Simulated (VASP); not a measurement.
# Gd2SbTe2 (I4/mmm) in VASP: single point with PBE+U

Aim: the single point of Gd2SbTe2 with PBE+U.

All numbers are computed with VASP 6.6.1; they aren't measurements. Logs are shortened: lines on timing, memory, paths and dates and some standing lists are left out, and cuts for length are marked.

### 1 The cell of the first run

The structure is tetragonal, space group I4/mmm (No. 139). The conventional cell has a = 4.432 Å, b = 4.432 Å, c = 15.682 Å, α = 90.00°, β = 90.00°, γ = 90.00°. Within 4.2 Å of Gd (site symmetry 4mm) lie 4 Te at 3.17 Å and 1 Gd at 3.30 Å and 4 Sb at 3.54 Å. Sb (site symmetry 4/mmm) has 8 Gd at 3.54 Å and 4 Sb at 4.43 Å and 8 Te at 4.50 Å within 4.7 Å. Within 4.1 Å of Te (site symmetry -4m2) lie 4 Te at 3.13 Å and 4 Gd at 3.17 Å.

### 2 Single point, PBE+U, collinear spin, ferromagnetic start

Input file INCAR:

```
PREC = Accurate ; ENCUT = 520
EDIFF = 1E-6 ; ISMEAR = -1
SIGMA = 0.1 ; LREAL = False
LASPH = True ; NELM = 150
ALGO = Normal ; ISIF = 2
LWAVE = False ; LCHARG = True
ISPIN = 2 ; MAGMOM = 7 7 0 0 0
LORBIT = 11 ; LMAXMIX = 6
LDAU = True ; LDAUTYPE = 2
LDAUL = 3 -1 -1 ; LDAUU = 6 0 0
LDAUJ = 0 0 0 ; LDAUPRINT = 1
GGA = PE ; LVHAR = True
NBANDS = 38 ; KPAR = 4
```

Input file KPOINTS:

```
regular mesh
0
Gamma
  10 10 10
```

Input file POSCAR:

```
Gd2SbTe2
1.0
   -2.2160498000      2.2160498000      7.8411362531
    2.2160498000     -2.2160498000      7.8411362531
    2.2160498000      2.2160498000     -7.8411362531
Gd Sb Te
2 1 2
Direct
    0.6052952221      0.6052952221      0.0000000000
    0.3947047779      0.3947047779      0.0000000000
    0.0000000000      0.0000000000      0.0000000000
    0.7500000000      0.2500000000      0.5000000000
    0.2500000000      0.7500000000      0.5000000000
```

Potentials or basis: VASP PAW PBE potentials, release 64 (Gd, Sb, Te).

Run with:

```console
$ cat potpaw_PBE.64/Gd/POTCAR potpaw_PBE.64/Sb/POTCAR potpaw_PBE.64/Te/POTCAR > POTCAR
$ mpirun -np 4 vasp_std > vasp.out
```

OUTCAR:

```text
PREC = Accurate
   ENCUT = 520
   EDIFF = 1E-6
   ISMEAR = -1
   LREAL = False
   LASPH = True
   NELM = 150
   ISIF = 2
   ISPIN = 2
   LORBIT = 11
   GGA = PE

 ion  position               nearest neighbor table
   1  0.605  0.605  0.000-   5 3.17   4 3.17   4 3.17   5 3.17   2 3.30   3 3.54   3 3.54   3 3.54
                             3 3.54
   2  0.395  0.395  0.000-   4 3.17   5 3.17   5 3.17   4 3.17   1 3.30   3 3.54   3 3.54   3 3.54
                             3 3.54
   3  0.000  0.000  0.000-   1 3.54   2 3.54   1 3.54   2 3.54   2 3.54   1 3.54   1 3.54   2 3.54

   4  0.750  0.250  0.500-   5 3.13   5 3.13   5 3.13   5 3.13   2 3.17   1 3.17   1 3.17   2 3.17

   5  0.250  0.750  0.500-   4 3.13   4 3.13   4 3.13   4 3.13   2 3.17   1 3.17   1 3.17   2 3.17

  LATTYP: Found a body centered tetragonal cell.
 ALAT       =     4.4320996000
 C/A-ratio  =     3.5383393699

  Lattice vectors:

 A1 = (  -2.2160498000,   2.2160498000,   7.8411362531)
 A2 = (   2.2160498000,  -2.2160498000,   7.8411362531)
 A3 = (   2.2160498000,   2.2160498000,  -7.8411362531)

Analysis of symmetry for initial positions (statically):
=====================================================================
 Subroutine PRICEL returns:
 Original cell was already a primitive cell.

 Routine SETGRP: Setting up the symmetry group for a
 body centered tetragonal supercell.

 Subroutine GETGRP returns: Found 16 space group operations
 (whereof 16 operations were pure point group operations)
 out of a pool of 16 trial point group operations.

The static configuration has the point symmetry D_4h.

Analysis of symmetry for dynamics (positions and initial velocities):
[... 247 lines left out ...]
  o =  0.9906  v = -0.0000  0.0000 -0.0000  0.0000 -0.8690  0.0000  0.4948  0.0000  0.0000  0.0000  0.0000  0.0000  0.0000  0.0000      0.0000  0.0000  0.0000  0.0000  0.0000  0.0000  0.0000  0.0000  0.0000  0.0000  0.0000  0.0000  0.0000  0.0000
  o =  0.9906  v =  0.4948 -0.0000  0.8690  0.0000 -0.0000 -0.0000  0.0000  0.0000  0.0000  0.0000  0.0000  0.0000  0.0000  0.0000      0.0000  0.0000  0.0000  0.0000  0.0000  0.0000  0.0000  0.0000  0.0000  0.0000  0.0000  0.0000  0.0000  0.0000
  o =  0.9909  v = -0.0000 -1.0000 -0.0000  0.0000 -0.0000  0.0000  0.0000  0.0000  0.0000  0.0000  0.0000  0.0000  0.0000  0.0000      0.0000  0.0000  0.0000  0.0000  0.0000  0.0000  0.0000  0.0000  0.0000  0.0000  0.0000  0.0000  0.0000  0.0000
  o =  0.9910  v =  0.0000  0.0000 -0.0000 -0.0000  0.4948 -0.0000  0.8690  0.0000  0.0000  0.0000  0.0000  0.0000  0.0000  0.0000      0.0000  0.0000  0.0000  0.0000  0.0000  0.0000  0.0000  0.0000  0.0000  0.0000  0.0000  0.0000  0.0000  0.0000
  o =  0.9910  v =  0.8690 -0.0000 -0.4948  0.0000 -0.0000 -0.0000 -0.0000  0.0000  0.0000  0.0000  0.0000  0.0000  0.0000  0.0000      0.0000  0.0000  0.0000  0.0000  0.0000  0.0000  0.0000  0.0000  0.0000  0.0000  0.0000  0.0000  0.0000  0.0000
  o =  0.9914  v =  0.0000  0.0000  0.0000  0.0000  0.0000  1.0000  0.0000  0.0000  0.0000  0.0000  0.0000  0.0000  0.0000  0.0000      0.0000  0.0000  0.0000  0.0000  0.0000  0.0000  0.0000  0.0000  0.0000  0.0000  0.0000  0.0000  0.0000  0.0000

 number of electron      53.0000005 magnetization      14.6682437

 Free energy of the ion-electron system (eV)
  ---------------------------------------------------
  ext. energy  EPLUGINS =         0.00000000
  ---------------------------------------------------
  free energy    TOTEN  =       -37.10162576 eV

  energy without entropy =      -37.04262819  energy(sigma->0) =      -37.07212697

 E-fermi :   5.9727     XC(G=0):  -9.7957

 val. band max:        5.9658892208   @ k =   0.3000   0.2000   0.1000
 cond. band min:       5.9746272123   @ k =  -0.3000  -0.3000   0.3000
 fundamental gap:      0.0087379915
 Fermi energy:         5.9727083901

 spin component 1

 k-point     1 :       0.0000    0.0000    0.0000
  band No.  band energies     occupation
      1     -40.3208      1.00000
      2     -40.2907      1.00000
      3     -17.8756      1.00000
      4     -17.6337      1.00000
      5     -17.6337      1.00000
      6     -17.5921      1.00000
[... 1961 lines left out ...]
     37       8.5945      0.00000
     38       8.8942      0.00000

 [... further k-points ...]
[... 5 lines left out ...]
  --------------------------------------------------------------------------------------
  -------------------------------------------------------------------------------------
  Total        0.0393980      0.0393980      0.0469874      0.0000000     -0.0000000      0.0000000
  in kB        0.4098140      0.4098140      0.4887582      0.0000000     -0.0000000      0.0000000
  external PRESSURE =       0.4361288 kB  Pullay stress =       0.0000000 kB

 VOLUME and BASIS-vectors are now :
 -----------------------------------------------------------------------------
  energy-cutoff  :      520.00
  volume of cell :      154.03
      direct lattice vectors                 reciprocal lattice vectors
    -2.216049800  2.216049800  7.841136253     0.000000000  0.225626698  0.063766269
     2.216049800 -2.216049800  7.841136253     0.225626698  0.000000000  0.063766269
     2.216049800  2.216049800 -7.841136253     0.225626698  0.225626698  0.000000000

 POSITION                                       TOTAL-FORCE (eV/Angst)
 -----------------------------------------------------------------------------------
      0.00000      0.00000      9.49240         0.000000      0.000000      0.017993
      0.00000      0.00000      6.18987         0.000000      0.000000     -0.017993
      0.00000      0.00000      0.00000        -0.000000     -0.000000     -0.000000
      0.00000      2.21605      3.92057        -0.000000     -0.000000      0.000000
      2.21605      0.00000      3.92057        -0.000000     -0.000000      0.000000
 -----------------------------------------------------------------------------------
    total drift:                               -0.000000      0.000000     -0.000000

  FREE ENERGIE OF THE ION-ELECTRON SYSTEM (eV)
  ---------------------------------------------------
  free  energy   TOTEN  =       -37.1016257619 eV

  energy  without entropy=      -37.0426281857  energy(sigma->0) =      -37.07212697

 total charge

# of ion       s       p       d       f       tot
--------------------------------------------------
    1        2.028   5.593   0.568   6.952  15.142
    2        2.028   5.593   0.568   6.952  15.142
    3        1.123   1.280   0.008   0.000   2.411
    4        1.395   1.976   0.056   0.000   3.428
    5        1.395   1.976   0.056   0.000   3.428
--------------------------------------------------
tot          7.970  16.420   1.258  13.904  39.552

 magnetization (x)

# of ion       s       p       d       f       tot
--------------------------------------------------
    1        0.003  -0.083   0.192   6.909   7.021
    2        0.003  -0.083   0.192   6.909   7.021
    3       -0.004  -0.077   0.003   0.000  -0.078
    4       -0.005  -0.043   0.003   0.000  -0.045
    5       -0.005  -0.043   0.003   0.000  -0.045
--------------------------------------------------
tot         -0.008  -0.329   0.393  13.818  13.874
```

OSZICAR:

```text
N       E                     dE             d eps       ncg     rms          rms(c)
DAV:   1     0.462581152547E+03    0.46258E+03   -0.17747E+04 21488   0.590E+03
DAV:   2     0.105230806008E+03   -0.35735E+03   -0.31464E+03 24296   0.665E+02
DAV:   3    -0.772329187498E+01   -0.11295E+03   -0.10589E+03 24464   0.248E+02
DAV:   4    -0.226584258040E+02   -0.14935E+02   -0.14762E+02 29854   0.820E+01
DAV:   5    -0.250706294132E+02   -0.24122E+01   -0.23984E+01 30184   0.284E+01    0.529E+01
DAV:   6    -0.376681390253E+02   -0.12598E+02   -0.31325E+01 24042   0.228E+02    0.103E+02
DAV:   7    -0.372050879402E+02    0.46305E+00   -0.38118E+00 26952   0.151E+01    0.822E+01
DAV:   8    -0.368903367336E+02    0.31475E+00   -0.49281E-01 29264   0.116E+01    0.561E+01
DAV:   9    -0.370833851142E+02   -0.19305E+00   -0.61970E-01 26008   0.140E+01    0.258E+01
DAV:  10    -0.370987431699E+02   -0.15358E-01   -0.19810E-01 30880   0.349E+00    0.389E+00
DAV:  11    -0.371030186014E+02   -0.42754E-02   -0.21413E-02 29736   0.102E+00    0.288E+00
DAV:  12    -0.371015055772E+02    0.15130E-02   -0.37414E-03 29856   0.724E-01    0.201E+00
DAV:  13    -0.371015938334E+02   -0.88256E-04   -0.13562E-03 30496   0.275E-01    0.106E+00
DAV:  14    -0.371015886038E+02    0.52296E-05   -0.32463E-04 29880   0.172E-01    0.393E-01
DAV:  15    -0.371016109240E+02   -0.22320E-04   -0.83834E-05 30480   0.784E-02    0.275E-01
DAV:  16    -0.371016214876E+02   -0.10564E-04   -0.26411E-05 26136   0.608E-02    0.150E-01
DAV:  17    -0.371016251240E+02   -0.36364E-05   -0.90052E-06 23104   0.216E-02    0.631E-02
DAV:  18    -0.371016257619E+02   -0.63796E-06   -0.18838E-06 17176   0.213E-02
   1 F= -.37101626E+02 E0= -.37072127E+02  d E =-.589976E-01  mag=    14.6678
```

It took 18 min on 4 MPI ranks of Intel Xeon Platinum 8488C (Sapphire Rapids), shared host; peak memory 1.4 GiB.

What came out:

```yaml
Free_energy: -37.1016 eV
Pressure: 0.0 GPa
Largest_force: 0.018 eV/Å
Net_moment: 14.67 μB per cell
Site_moments: Gd +7.02; Sb -0.08; Te -0.04 μB
Valence_electrons_inside_the_program's_atomic_spheres: Gd 15.14; Sb 2.41; Te 3.43
```

Forces on the atoms (eV/Å):
```
Gd   0.000  0.000  0.018
Gd   0.000  0.000 -0.018
Sb   0.000  0.000  0.000
Te   0.000  0.000  0.000
Te   0.000  0.000  0.000
```

Levels at points of the mesh, in eV from the Fermi level:
Spin up:
| k point | band 30 | band 31 | band 32 | band 33 | band 34 | band 35 | band 36 | band 37 | band 38 |
| --- | --- | --- | --- | --- | --- | --- | --- | --- | --- |
| (0.00, 0.00, 0.00) | -1.40 | -1.33 | -1.33 | -0.76 | 0.72 | 0.72 | 0.75 | 0.89 | 1.18 |
| (0.50, 0.00, 0.00) | -3.02 | -2.67 | -2.64 | -1.15 | -1.05 | 0.31 | 0.33 | 0.63 | 1.56 |
| (0.50, 0.50, 0.00) | -2.99 | -2.99 | -2.02 | -0.75 | 1.30 | 1.64 | 1.75 | 2.22 | 2.62 |
| (0.50, 0.50, 0.50) | -2.65 | -1.24 | -1.02 | -1.02 | -0.16 | 0.27 | 0.27 | 1.59 | 1.79 |
Spin down:
```
           k point  band 16  band 17  band 18  band 19  band 20  band 21  band 22  band 23
(0.00, 0.00, 0.00)    -1.23    -1.05    -1.05     0.42     0.80     0.80     1.28     1.45
(0.50, 0.00, 0.00)    -2.87    -2.60    -2.50    -1.12    -0.93     0.89     1.38     1.47
(0.50, 0.50, 0.00)    -2.80    -2.80    -1.87     0.38     1.84     1.85     2.01     2.23
(0.50, 0.50, 0.50)    -2.53    -0.85    -0.85    -0.15     0.34     0.48     0.48     2.27
```

Eigenvalues of the final occupation matrices:
```csv
site,spin,trace,eigenvalues
site 1 f,1,6.94,0.99 0.99 0.99 0.99 0.99 0.99 0.99
site 1 f,2,0.02,0.00 0.00 0.00 0.00 0.00 0.00 0.01
site 2 f,1,6.94,0.99 0.99 0.99 0.99 0.99 0.99 0.99
site 2 f,2,0.02,0.00 0.00 0.00 0.00 0.00 0.00 0.01
```

Caveat: spin-orbit coupling is left out, which moves the levels of the heavy elements.
